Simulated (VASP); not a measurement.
CsPbCl3 (cubic perovskite): the lattice constant a from VASP (plane waves, PAW) at several levels of theory. Static lattice.

```json
[
 {"level": "LDA", "lattice constant a (Å)": "5.532"},
 {"level": "PBE", "lattice constant a (Å)": "5.741"},
 {"level": "PBEsol", "lattice constant a (Å)": "5.627"},
 {"level": "SCAN", "lattice constant a (Å)": "5.655"},
 {"level": "r2SCAN", "lattice constant a (Å)": "5.680"}
]
```

The cell of the LDA run:

```cif
data_Cl3CsPb
_chemical_formula_sum 'Cs1 Pb1 Cl3'
_space_group_name_H-M_alt 'P 1'
_space_group_IT_number 1
_cell_length_a 5.53240
_cell_length_b 5.53240
_cell_length_c 5.53240
_cell_angle_alpha 90.000
_cell_angle_beta 90.000
_cell_angle_gamma 90.000
loop_
_space_group_symop_operation_xyz
  'x, y, z'
loop_
_atom_site_label
_atom_site_type_symbol
_atom_site_fract_x
_atom_site_fract_y
_atom_site_fract_z
_atom_site_occupancy
Cs1 Cs 0.00000 0.00000 0.00000 1
Pb1 Pb 0.50000 0.50000 0.50000 1
Cl1 Cl 0.50000 0.00000 0.50000 1
Cl2 Cl 0.00000 0.50000 0.50000 1
Cl3 Cl 0.50000 0.50000 0.00000 1
```

Only levels that ran to the end are used. Left out are those held back, those with too coarse a band path, GW runs whose mesh misses a band edge, hybrids' fits of cells that aren't cubic and levels without matching references; a question may draw on a part of the rest.

The compound is CsPbCl3 in the cubic perovskite structure, the ideal cubic form; the compound distorts at low or room temperature.
